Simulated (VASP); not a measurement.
# GaWN3 (Fm-3m) in VASP: relaxation of cell and atoms with PBEsol

Aim: the relaxation of cell and atoms of GaWN3 with PBEsol.

All numbers are computed with VASP 6.6.1; they aren't measurements. Logs are shortened: lines on timing, memory, paths and dates and some standing lists are left out, and cuts for length are marked.

## Step 1: The cell of the first run

Symmetry: Fm-3m, No. 225, cubic system. The conventional cell has a = 8.340 Å, b = 8.340 Å, c = 8.340 Å, α = 90.00°, β = 90.00°, γ = 90.00°. Within 3.9 Å of Ga (site symmetry -43m) lie 12 N at 2.96 Å and 8 W at 3.61 Å. Within 3.1 Å of W (site symmetry m-3m) lie 6 N at 2.31 Å. W (site symmetry m-3m) has 6 N at 1.86 Å within 2.5 Å. N (site symmetry 4mm) has 2 W at 1.86 to 2.31 Å within 2.5 Å.

## Step 2: Relaxation of cell and atoms, PBEsol

Contents of INCAR:

```
PREC = Accurate ; ENCUT = 600
EDIFF = 1E-7 ; ISMEAR = -1
SIGMA = 0.03 ; LREAL = False
LASPH = True ; NELM = 60
ALGO = Normal ; ISIF = 3
LWAVE = False ; LCHARG = False
GGA = PS ; IBRION = 2
NSW = 100 ; EDIFFG = -0.01
```

Contents of KPOINTS:

```
regular mesh
0
Gamma
  4 4 4
```

Contents of POSCAR:

```
GaWN3
1.0
    0.0000000000      4.1701761900      4.1701761900
    4.1701761900      0.0000000000      4.1701761900
    4.1701761900      4.1701761900      0.0000000000
Ga W N
2 2 6
Direct
    0.2500000000      0.2500000000      0.2500000000
    0.7500000000      0.7500000000      0.7500000000
    0.5000000000      0.5000000000      0.5000000000
    0.0000000000      0.0000000000      0.0000000000
    0.2229574700      0.2229574700      0.7770425300
    0.2229574700      0.7770425300      0.7770425300
    0.7770425300      0.7770425300      0.2229574700
    0.2229574700      0.7770425300      0.2229574700
    0.7770425300      0.2229574700      0.7770425300
    0.7770425300      0.2229574700      0.2229574700
```

Potentials or basis: VASP PAW PBE potentials, release 64 (Ga_d, W_sv, N).

On the command line:

```
> cat potpaw_PBE.64/Ga_d/POTCAR potpaw_PBE.64/W_sv/POTCAR potpaw_PBE.64/N/POTCAR > POTCAR
> mpirun -np 1 vasp_std > vasp.out
```

OUTCAR:

```text
PREC = Accurate
   ENCUT = 600
   EDIFF = 1E-7
   ISMEAR = -1
   LREAL = False
   LASPH = True
   NELM = 60
   ISIF = 3
   GGA = PS
   IBRION = 2
   NSW = 100
   EDIFFG = -0.01

 ion  position               nearest neighbor table
   1  0.250  0.250  0.250-
   2  0.750  0.750  0.750-
   3  0.500  0.500  0.500-   5 2.31   6 2.31   7 2.31   8 2.31   9 2.31  10 2.31
   4  0.000  0.000  0.000-   5 1.86   6 1.86   7 1.86   8 1.86   9 1.86  10 1.86
   5  0.223  0.223  0.777-   4 1.86   3 2.31
   6  0.223  0.777  0.777-   4 1.86   3 2.31
   7  0.777  0.777  0.223-   4 1.86   3 2.31
   8  0.223  0.777  0.223-   4 1.86   3 2.31
   9  0.777  0.223  0.777-   4 1.86   3 2.31
  10  0.777  0.223  0.223-   4 1.86   3 2.31

  LATTYP: Found a face centered cubic cell.
 ALAT       =     8.3403523800

  Lattice vectors:

 A1 = (   0.0000000000,   4.1701761900,   4.1701761900)
 A2 = (   4.1701761900,   0.0000000000,   4.1701761900)
 A3 = (   4.1701761900,   4.1701761900,   0.0000000000)

Analysis of symmetry for initial positions (statically):
=====================================================================
 Subroutine PRICEL returns:
 Original cell was already a primitive cell.

 Routine SETGRP: Setting up the symmetry group for a
 face centered cubic supercell.

 Subroutine GETGRP returns: Found 48 space group operations
 (whereof 48 operations were pure point group operations)
 out of a pool of 48 trial point group operations.

The static configuration has the point symmetry O_h .

Analysis of symmetry for dynamics (positions and initial velocities):
=====================================================================
 Subroutine PRICEL returns:
 Original cell was already a primitive cell.

 Routine SETGRP: Setting up the symmetry group for a
 face centered cubic supercell.

 Subroutine GETGRP returns: Found 48 space group operations
 (whereof 48 operations were pure point group operations)
 out of a pool of 48 trial point group operations.

The dynamic configuration has the point symmetry O_h .

 Subroutine INISYM returns: Found 48 space group operations
 (whereof 48 operations are pure point group operations),
 and found     1 'primitive' translations

----------------------------------------------------------------------------------------

                                     Primitive cell

  volume of cell :     145.0418

  direct lattice vectors                    reciprocal lattice vectors
     0.000000000  4.170176190  4.170176190    -0.119899011  0.119899011  0.119899011
     4.170176190  0.000000000  4.170176190     0.119899011 -0.119899011  0.119899011
     4.170176190  4.170176190  0.000000000     0.119899011  0.119899011 -0.119899011

  length of vectors
     5.897519725  5.897519725  5.897519725     0.207671178  0.207671178  0.207671178

  position of ions in fractional coordinates (direct lattice)
     0.250000000  0.250000000  0.250000000
     0.750000000  0.750000000  0.750000000
     0.500000000  0.500000000  0.500000000
     0.000000000  0.000000000  0.000000000
     0.222957470  0.222957470  0.777042530
     0.222957470  0.777042530  0.777042530
     0.777042530  0.777042530  0.222957470
     0.222957470  0.777042530  0.222957470
     0.777042530  0.222957470  0.777042530
     0.777042530  0.222957470  0.222957470

  ion indices of the primitive-cell ions
   primitive index   ion index
                 1           1
                 2           2
                 3           3
                 4           4
                 5           5
                 6           6
                 7           7
                 8           8
                 9           9
                10          10

----------------------------------------------------------------------------------------

 KPOINTS: regular mesh

Automatic generation of k-mesh.
 Grid dimensions read from file:
 generate k-points for:    4    4    4

 Generating k-lattice:

  Cartesian coordinates                     Fractional coordinates (reciprocal lattice)
    -0.029974753  0.029974753  0.029974753     0.250000000  0.000000000  0.000000000
     0.029974753 -0.029974753  0.029974753     0.000000000  0.250000000  0.000000000
     0.029974753  0.029974753 -0.029974753     0.000000000  0.000000000  0.250000000

  Length of vectors
     0.051917795  0.051917795  0.051917795

  Shift w.r.t. Gamma in fractional coordinates (k-lattice)
     0.000000000  0.000000000  0.000000000

 Subroutine IBZKPT returns following result:
 ===========================================

 Found      8 irreducible k-points:

 Following reciprocal coordinates:
            Coordinates               Weight
  0.000000  0.000000  0.000000      1.000000
  0.250000  0.000000  0.000000      8.000000
  0.500000  0.000000  0.000000      4.000000
  0.250000  0.250000  0.000000      6.000000
  0.500000  0.250000  0.000000     24.000000
 -0.250000  0.250000  0.000000     12.000000
  0.500000  0.500000  0.000000      3.000000
 -0.250000  0.500000  0.250000      6.000000
   k-points           NKPTS =      8   k-points in BZ     NKDIM =      8   number of bands    NBANDS=     50
   number of dos      NEDOS =    301   number of ions     NIONS =     10
   total plane-waves  NPLWV = 110592
   dimension x,y,z NGX =    48 NGY =   48 NGZ =   48
   dimension x,y,z NGXF=    96 NGYF=   96 NGZF=   96
   ions per type =               2   2   6
   NGX,Y,Z   is equivalent  to a cutoff of  13.53, 13.53, 13.53 a.u.
   NGXF,Y,Z  is equivalent  to a cutoff of  27.06, 27.06, 27.06 a.u.
 SYSTEM =  unknown system
   PREC   = accura    normal or accurate (medium, high low for compatibility)
   ISTART =      0    job   : 0-new  1-cont  2-samecut
   ICHARG =      2    charge: 1-file 2-atom 10-const
   ISPIN  =      1    spin polarized calculation?
   LNONCOLLINEAR =      F non collinear calculations
   LSORBIT =      F    spin-orbit coupling
   LASPH  =      T    aspherical Exc in radial PAW
   ENCUT  =  600.0 eV  44.10 Ry    6.64 a.u.  11.78 11.78 11.78*2*pi/ulx,y,z
   NELM   =     60;   NELMIN=  2; NELMDL= -5     # of ELM steps
   EDIFF  = 0.1E-06   stopping-criterion for ELM
   LREAL  =      F    real-space projection
   EDIFFG = -.1E-01   stopping-criterion for IOM
   NSW    =    100    number of steps for IOM
   IBRION =      2    ionic relax: 0-MD 1-quasi-New 2-CG
   NFREE  =      1    steps in history (QN), initial steepest desc. (CG)
   ISIF   =      3    stress and relaxation
   ISYM   =      2    0-nonsym 1-usesym 2-fastsym
   POTIM  = 0.5000    time-step for ionic-motion
   TEBEG  =    0.0;   TEEND  =   0.0 temperature during run
   PSTRESS=    0.0 pullay stress
   NELECT =      84.0000    total number of electrons
   NUPDOWN=      -1.0000    fix difference up-down
   EMIN   =  10.00;   EMAX   =-10.00  energy-range for DOS
   EFERMI =   0.00;   METHOD = LEGACY
   ISMEAR =    -1;   SIGMA  =   0.03  broadening in eV -4-tet -1-fermi 0-gaus
   EFERMI_NEDOS =   21; number of points for ismear=-14 and -15
   IALGO  =     38    algorithm
   IMIX   =      4    mixing-type and parameters
     AMIX     =   0.40;   BMIX     =  1.00
     AMIX_MAG =   1.60;   BMIX_MAG =  1.00
  volume/ion in A,a.u.               =      14.50        97.88
  Fermi-wavevector in a.u.,A,eV,Ry     =   1.364594  2.578709 25.335645  1.862117
  Thomas-Fermi vector in A             =   2.490896
   LORBIT       =      0    0 simple, 1 ext, 2 COOP (PROOUT), +10 PAW based schemes
   GGA     = PS    functional components
   LHFCALC =     F    Hartree Fock is set to
   AEXX    =    0.0000 exact exchange contribution
   IVDW    =     0    specifies the selected vdW correction
   LEPSILON=     F    determine dielectric tensor
   LRPA    =     F    only Hartree local field effects (RPA)
 conjugate gradient relaxation of ions
 non-spin polarized calculation
  energy-cutoff  :      600.00
  volume of cell :      145.04
 maximum number of plane-waves:      4909
   NGX = 23   NGY = 23   NGZ = 23

--------------------------------------- Ionic step        1  -------------------------------------------

 number of electron      83.9999989 magnetization

 Free energy of the ion-electron system (eV)
  ---------------------------------------------------
  ext. energy  EPLUGINS =         0.00000000
  ---------------------------------------------------
  free energy    TOTEN  =       -74.71714202 eV

  energy without entropy =      -74.70169033  energy(sigma->0) =      -74.70941617

------------------------ aborting loop because EDIFF is reached ----------------------------------------

  FORCE on cell =-STRESS in cart. coord.  units (eV):
  Direction    XX          YY          ZZ          XY          YZ          ZX
  --------------------------------------------------------------------------------------
  -------------------------------------------------------------------------------------
  Total       -6.0895571     -6.0895571     -6.0895571      0.0000000     -0.0000000     -0.0000000
  in kB      -67.2671579    -67.2671579    -67.2671579      0.0000000     -0.0000000     -0.0000000
  external PRESSURE =     -67.2671579 kB  Pullay stress =       0.0000000 kB
[... 113 lines left out ...]
  FREE ENERGIE OF THE ION-ELECTRON SYSTEM (eV)
  ---------------------------------------------------
  free  energy   TOTEN  =       -80.5045524764 eV

  energy  without entropy=      -80.4936370980  energy(sigma->0) =      -80.49909479

[... ionic steps 4 to 9 ...]

--------------------------------------- Ionic step       10  -------------------------------------------

 number of electron      83.9999989 magnetization

------------------------ aborting loop because EDIFF is reached ----------------------------------------

  FORCE on cell =-STRESS in cart. coord.  units (eV):
  Direction    XX          YY          ZZ          XY          YZ          ZX
  --------------------------------------------------------------------------------------
  -------------------------------------------------------------------------------------
  Total       -0.0892086     -0.0892086     -0.0892086      0.0000000      0.0000000     -0.0000000
  in kB       -1.1542183     -1.1542183     -1.1542183      0.0000000      0.0000000     -0.0000000
  external PRESSURE =      -1.1542183 kB  Pullay stress =       0.0000000 kB
[... 73 lines left out ...]
  energy  without entropy=      -81.2950207699  energy(sigma->0) =      -81.30183214

--------------------------------------- Ionic step       12  -------------------------------------------

 number of electron      83.9999989 magnetization

 Free energy of the ion-electron system (eV)
  ---------------------------------------------------
  ext. energy  EPLUGINS =         0.00000000
  ---------------------------------------------------
  free energy    TOTEN  =       -81.30869341 eV

  energy without entropy =      -81.29510604  energy(sigma->0) =      -81.30189972

 E-fermi :   5.2250     XC(G=0): -11.7822

 val. band max:        5.2178428878   @ k =   0.5000   0.0000   0.0000
 cond. band min:       5.2917661305   @ k =   0.0000   0.0000   0.0000
 fundamental gap:      0.0739232427
 Fermi energy:         5.2250258860

 k-point     1 :       0.0000    0.0000    0.0000
  band No.  band energies     occupation
      1     -69.0623      2.00000
      2     -69.0613      2.00000
      3     -33.3549      2.00000
      4     -33.3549      2.00000
      5     -33.3549      2.00000
      6     -33.3273      2.00000
[... 450 lines left out ...]
  FREE ENERGIE OF THE ION-ELECTRON SYSTEM (eV)
  ---------------------------------------------------
  free  energy   TOTEN  =       -81.3086934128 eV

  energy  without entropy=      -81.2951060350  energy(sigma->0) =      -81.30189972

 reached required accuracy - stopping structural energy minimisation
```

Run time: 16 min. Hardware: 1 thread of AMD EPYC 7R13 (Zen 3), shared host; peak memory 0.35 GiB.

Results:

```
Free energy                           : -81.3087 eV
Relaxed volume                        : 12.38 Å³/atom
Relaxed cell                          : a = 5.594 Å, b = 5.594 Å, c = 5.594 Å, α = 60.00°, β = 60.00°, γ = 60.00°
Space group after relaxing (to 0.1 Å) : Pm-3m (No. 221)
Energy gained by relaxing             : 659.2 meV/atom
Ionic steps                           : 12
Pressure after relaxing               : 0.0 GPa
Band gap on the k mesh                : zero (bands 42 and 43 overlap by 0.44 eV)
```

The path:
| step | energy change (eV) | largest force (eV/Å) | pressure (GPa) | volume (Å³) |
| --- | --- | --- | --- | --- |
| 1 | 0.0000 | 7.5605 | -6.73 | 145.04 |
| 2 | -3.9281 | 5.7664 | -4.90 | 132.63 |
| 3 | -5.7874 | 0.3031 | -17.78 | 136.86 |
| 4 | -5.7952 | 0.5438 | -17.49 | 136.64 |
| 5 | -4.5296 | 3.8601 | 37.86 | 109.08 |
| 6 | -6.4654 | 1.3443 | -2.55 | 125.48 |
| 7 | -6.4663 | 1.3759 | -2.02 | 125.17 |
| 8 | -6.4760 | 1.3833 | 2.43 | 122.64 |
| 9 | -6.5915 | 0.0001 | -0.16 | 123.86 |
| 10 | -6.5915 | 0.0284 | -0.12 | 123.83 |
| 11 | -6.5915 | 0.0234 | 0.10 | 123.71 |
| 12 | -6.5916 | 0.0009 | 0.00 | 123.77 |

Final structure:
```xyz
10
Lattice="0.0000 3.9554 3.9554 3.9554 0.0000 3.9554 3.9554 3.9554 0.0000" Properties=species:S:1:pos:R:3 pbc="T T T"
Ga    1.9777    1.9777    1.9777
Ga    5.9331    5.9331    5.9331
W     3.9554    3.9554    3.9554
W     0.0000    0.0000    0.0000
N     3.9554    3.9554    1.9777
N     5.9331    3.9554    3.9554
N     3.9554    3.9554    5.9331
N     3.9554    1.9777    3.9554
N     3.9554    5.9331    3.9554
N     1.9777    3.9554    3.9554
```

Levels at points of the mesh, in eV from the Fermi level:
| k point | band 39 | band 40 | band 41 | band 42 | band 43 | band 44 | band 45 | band 46 |
| --- | --- | --- | --- | --- | --- | --- | --- | --- |
| (0.00, 0.00, 0.00) | -0.04 | -0.04 | -0.04 | 0.07 | 0.07 | 0.07 | 0.84 | 0.84 |
| (0.50, 0.00, 0.00) | -0.48 | -0.48 | -0.48 | -0.48 | -0.01 | -0.01 | 2.87 | 2.87 |
| (0.50, 0.50, 0.00) | -1.27 | -0.54 | -0.10 | -0.10 | 0.15 | 0.82 | 1.57 | 3.73 |

Caveat: the PAW data sets were made with another functional, which shifts forces and pressure a little; spin-orbit coupling is left out, which moves the levels of the heavy elements.

The gap in the log of VASP goes by the Fermi energy; the results here count the filled bands.